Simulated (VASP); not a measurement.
All values below come from TPSS meta-GGA, VASP's PBE PAW potentials (set 64) (plane waves; VASP).

A VASP calculation is set up with these files.

INCAR:
```
! general
SYSTEM =Na2S
PREC   =Accurate
ENCUT  =520
LREAL  =.False.
LASPH  =.True.

! electronic loop
EDIFF  =1E-6
NELM   =100
ALGO   =Normal
LMIXTAU=.True.

! smearing
ISMEAR =0
SIGMA  =0.05

! functional
METAGGA=TPSS

! ions
IBRION =2
NSW    =60
ISIF   =3
EDIFFG =-0.02

! output
LWAVE  =.False.
LCHARG =.False.
```

**POSCAR**
```
Na2S
1.0
  0.0000000000   3.2613232811   3.2613232811
  3.2613232811   0.0000000000   3.2613232811
  3.2613232811   3.2613232811   0.0000000000
Na S
2 1
Cart
  1.6306616406   1.6306616406   1.6306616406
  4.8919849216   4.8919849216   4.8919849216
  6.5226465622   6.5226465622   6.5226465622
```

**KPOINTS**
```
Automatic mesh
0
Gamma
5 5 5
0 0 0
```

POTCAR, in this order: Na_pv S (PBE.64 set). Program: vasp_std.

What VASP printed:

**OSZICAR**
```
       N       E                     dE             d eps       ncg     rms          rms(c)
DAV:   1     0.142617288210E+03    0.14262E+03   -0.11088E+04   280   0.158E+03
DAV:   2    -0.472419660940E+01   -0.14734E+03   -0.14563E+03   298   0.403E+02
DAV:   3    -0.179622620162E+02   -0.13238E+02   -0.12616E+02   378   0.113E+02
DAV:   4    -0.182244814545E+02   -0.26222E+00   -0.26210E+00   346   0.162E+01
DAV:   5    -0.182284023563E+02   -0.39209E-02   -0.39206E-02   366   0.210E+00    0.426E+00
DAV:   6    -0.219738310399E+02   -0.37454E+01   -0.50107E+00   280   0.331E+01    0.182E+00
DAV:   7    -0.210716054228E+02    0.90223E+00   -0.14318E+00   328   0.213E+01    0.166E+00
DAV:   8    -0.221134878991E+02   -0.10419E+01   -0.36780E-01   322   0.105E+01    0.126E+00
DAV:   9    -0.221170219069E+02   -0.35340E-02   -0.83102E-03   304   0.141E+00    0.106E+00
DAV:  10    -0.221495906186E+02   -0.32569E-01   -0.51741E-02   280   0.248E+00    0.491E-01
DAV:  11    -0.221550519978E+02   -0.54614E-02   -0.36443E-03   292   0.616E-01    0.441E-01
DAV:  12    -0.221544873055E+02    0.56469E-03   -0.58959E-04   322   0.298E-01    0.545E-01
DAV:  13    -0.221550800804E+02   -0.59277E-03   -0.45054E-03   280   0.701E-01    0.162E-01
DAV:  14    -0.221556842168E+02   -0.60414E-03   -0.19817E-03   280   0.329E-01    0.175E-01
DAV:  15    -0.221529576863E+02    0.27265E-02   -0.12829E-03   280   0.232E-01    0.107E-01
DAV:  16    -0.221557424141E+02   -0.27847E-02   -0.16272E-03   280   0.335E-01    0.374E-02
DAV:  17    -0.221560346347E+02   -0.29222E-03   -0.16801E-04   292   0.148E-01    0.173E-02
DAV:  18    -0.221560233503E+02    0.11284E-04   -0.12655E-05   298   0.576E-02    0.270E-03
DAV:  19    -0.221560413182E+02   -0.17968E-04   -0.52426E-06   292   0.307E-02    0.100E-03
DAV:  20    -0.221560423539E+02   -0.10357E-05   -0.40564E-07   242   0.806E-03    0.880E-04
DAV:  21    -0.221560422178E+02    0.13610E-06   -0.27386E-07   212   0.578E-03
   1 F= -.22156042E+02 E0= -.22156042E+02  d E =-.221560E+02
       N       E                     dE             d eps       ncg     rms          rms(c)
DAV:   1    -0.221849233068E+02   -0.28881E-01   -0.74627E-01   340   0.153E+01    0.114E+00
DAV:   2    -0.221651536657E+02    0.19770E-01   -0.36189E-02   316   0.198E+00    0.543E-01
DAV:   3    -0.221602554695E+02    0.48982E-02   -0.81359E-03   316   0.141E+00    0.222E-01
DAV:   4    -0.221597927848E+02    0.46268E-03   -0.57598E-04   280   0.340E-01    0.110E-01
DAV:   5    -0.221592385611E+02    0.55422E-03   -0.14877E-03   280   0.288E-01    0.339E-02
DAV:   6    -0.221598239619E+02   -0.58540E-03   -0.26103E-04   280   0.123E-01    0.224E-02
DAV:   7    -0.221598970784E+02   -0.73116E-04   -0.10758E-04   280   0.722E-02    0.202E-02
DAV:   8    -0.221598917351E+02    0.53433E-05   -0.45653E-06   292   0.297E-02    0.739E-03
DAV:   9    -0.221598943280E+02   -0.25930E-05   -0.10056E-05   280   0.333E-02    0.216E-03
DAV:  10    -0.221598962859E+02   -0.19579E-05   -0.99605E-07   238   0.759E-03    0.204E-03
DAV:  11    -0.221598950969E+02    0.11890E-05   -0.13604E-06   208   0.960E-03    0.837E-04
DAV:  12    -0.221598970453E+02   -0.19484E-05   -0.35868E-07   200   0.901E-03    0.294E-04
DAV:  13    -0.221598970916E+02   -0.46308E-07   -0.35010E-08   140   0.282E-03
   2 F= -.22159897E+02 E0= -.22159897E+02  d E =-.385487E-02
       N       E                     dE             d eps       ncg     rms          rms(c)
DAV:   1    -0.221723531170E+02   -0.12456E-01   -0.34753E-01   340   0.104E+01    0.780E-01
DAV:   2    -0.221630627927E+02    0.92903E-02   -0.17180E-02   316   0.135E+00    0.370E-01
DAV:   3    -0.221607862621E+02    0.22765E-02   -0.37593E-03   316   0.952E-01    0.153E-01
DAV:   4    -0.221605557192E+02    0.23054E-03   -0.27553E-04   280   0.231E-01    0.757E-02
DAV:   5    -0.221603037175E+02    0.25200E-03   -0.70982E-04   280   0.196E-01    0.235E-02
DAV:   6    -0.221605687901E+02   -0.26507E-03   -0.12250E-04   280   0.822E-02    0.155E-02
DAV:   7    -0.221606037539E+02   -0.34964E-04   -0.49858E-05   280   0.486E-02    0.139E-02
DAV:   8    -0.221606010468E+02    0.27071E-05   -0.22946E-06   282   0.206E-02    0.520E-03
DAV:   9    -0.221606020079E+02   -0.96109E-06   -0.48829E-06   280   0.227E-02
   3 F= -.22160602E+02 E0= -.22160602E+02  d E =-.455979E-02
```

File OUTCAR:
```
------------------------ aborting loop because EDIFF is reached ----------------------------------------
  FORCE on cell =-STRESS in cart. coord.  units (eV):
  Direction    XX          YY          ZZ          XY          YZ          ZX
  --------------------------------------------------------------------------------------
  Total       -0.0090578     -0.0090578     -0.0090578      0.0000000      0.0000000     -0.0000000
  in kB       -0.2035191     -0.2035191     -0.2035191      0.0000000      0.0000000     -0.0000000
  external PRESSURE =      -0.2035191 kB  Pullay stress =       0.0000000 kB
  volume of cell :       71.31
      direct lattice vectors                 reciprocal lattice vectors
     0.000000000  3.291293744  3.291293744    -0.151915945  0.151915945  0.151915945
     3.291293744  0.000000000  3.291293744     0.151915945 -0.151915945  0.151915945
     3.291293744  3.291293744  0.000000000     0.151915945  0.151915945 -0.151915945
 POSITION                                       TOTAL-FORCE (eV/Angst)
 -----------------------------------------------------------------------------------
      1.64565      1.64565      1.64565        -0.000000     -0.000000     -0.000000
      4.93694      4.93694      4.93694         0.000000      0.000000      0.000000
      0.00000      0.00000      0.00000         0.000000      0.000000     -0.000000
 -----------------------------------------------------------------------------------
    total drift:                                0.000000      0.000000      0.000000
  FREE ENERGIE OF THE ION-ELECTRON SYSTEM (eV)
  ---------------------------------------------------
  free  energy   TOTEN  =       -22.1606020079 eV

  energy  without entropy=      -22.1606020079  energy(sigma->0) =      -22.16060201

 reached required accuracy - stopping structural energy minimisation
```
(Selected blocks of OUTCAR.)

### CONTCAR
```
Na2S
   1.00000000000000
     0.0000000000000000    3.2912937443829362    3.2912937443829362
     3.2912937443829362    0.0000000000000000    3.2912937443829362
     3.2912937443829362    3.2912937443829362    0.0000000000000000
  Na              S
     2     1
Direct
     0.2500000000000000    0.2500000000000000    0.2500000000000000
     0.7500000000000000    0.7500000000000000    0.7500000000000000
     0.0000000000000000    0.0000000000000000    0.0000000000000000
```

### OUTCAR
```
 val. band max:        0.0004494197   @ k =   0.0000   0.0000   0.0000

 cond. band min:       2.6507827180   @ k =   0.0000   0.0000   0.0000


 Fermi energy:         0.2895737433

 k-point     1 :       0.0000    0.0000    0.0000
  band No.  band energies     occupation
      1     -22.4841      2.00000
      2     -22.4841      2.00000
      3     -22.4841      2.00000
      4     -22.4356      2.00000
      5     -22.4356      2.00000
      6     -22.4356      2.00000
      7     -10.3438      2.00000
      8       0.0004      2.00000
      9       0.0004      2.00000
     10       0.0004      2.00000
     11       2.6508      0.00000
     12       7.9699      0.00000
     13       7.9699      0.00000
     14       7.9699      0.00000

 k-point     2 :       0.2000    0.0000    0.0000
  band No.  band energies     occupation
      1     -22.4811      2.00000
      2     -22.4798      2.00000
      3     -22.4798      2.00000
      4     -22.4426      2.00000
      5     -22.4405      2.00000
      6     -22.4405      2.00000
      7     -10.2658      2.00000
      8      -0.7266      2.00000
      9      -0.0463      2.00000
     10      -0.0463      2.00000
     11       3.6333      0.00000
     12       7.4623      0.00000
     13       8.0062      0.00000
     14       8.0062      0.00000

 k-point     3 :       0.4000    0.0000    0.0000
  band No.  band energies     occupation
      1     -22.4725      2.00000
      2     -22.4681      2.00000
      3     -22.4681      2.00000
      4     -22.4575      2.00000
      5     -22.4531      2.00000
      6     -22.4531      2.00000
      7     -10.1344      2.00000
      8      -1.4922      2.00000
      9      -0.1179      2.00000
     10      -0.1179      2.00000
     11       4.8367      0.00000
     12       6.6509      0.00000
     13       7.4317      0.00000
     14       7.4317      0.00000

 k-point     4 :       0.2000    0.2000    0.0000
  band No.  band energies     occupation
...
```

Energy and stress use the plane-wave basis of the starting cell.

The compound is Na2S in the antifluorite structure. This run relaxes it. Symmetry was kept, so distortions that lower it aren't found. The start is the result of an earlier pass.
